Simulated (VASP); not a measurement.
A convergence study with VASP on SnO$_{2}$ (space group no. 136 when undisturbed): only the threshold of self-consistency (EDIFF, in eV) is varied, all else stays as given below, so the limit is that of these other settings. One atom is moved off its site, so that forces are finite.

```xyz
6
Lattice="4.7258 0.0000 0.0000 0.0000 4.7258 0.0000 0.0000 0.0000 3.1804" Properties=species:S:1:pos:R:3 pbc="T T T"
Sn     0.0000     0.0000     0.0500
Sn     2.3629     2.3629     1.5902
O      1.4508     1.4508     0.0000
O      3.8137     0.9121     1.5902
O      0.9121     3.8137     1.5902
O      3.2750     3.2750     0.0000
```

These are PBE GGA, VASP's PBE PAW potentials (set 64) (plane waves; VASP) values and carry that method's errors. The last row used: 400 eV cut-off, 5×5×8 Γ-centred mesh, Fermi-Dirac smearing of 0.010 eV, potentials Sn_d O.

Unless said otherwise, spin-orbit coupling is left out, though it shifts the bands of the heavy elements here. Gaps are read on the run's mesh, which can miss a band edge.

```tsv
setting	E (eV/atom)	pressure (GPa)	largest force (eV/Å)	gap on the mesh (eV)	irreducible k-points
EDIFF = 1E-01	-6.1973	7.18	1.156	1.446	45
EDIFF = 1E-02	-6.1960	7.62	1.154	1.343	45
EDIFF = 1E-03	-6.1960	8.23	[?]	[?]	45
EDIFF = 1E-04	-6.1960	8.13	1.146	1.348	45
EDIFF = 1E-05	-6.1960	8.14	1.146	1.348	45
EDIFF = 1E-06	-6.1960	8.19	1.145	1.349	45
EDIFF = 1E-07	-6.1960	8.19	1.145	1.349	45
EDIFF = 1E-08	-6.1960	8.18	1.145	1.349	45
EDIFF = 1E-10	-6.1960	8.18	1.145	1.349	45
```

Task: Some entries are withheld; supply them.

Result: 
- EDIFF = 1E-03, largest force (eV/Å): 1.150
- EDIFF = 1E-03, gap on the mesh (eV): 1.345

Left out are rungs that failed or repeat a setting and relaxations that didn't move; long series are thinned to 24 rows.

The structure is a typed SnO2 crystal (space group no. 136). The cell was not relaxed at this level, and one Sn atom is displaced from its ideal site.
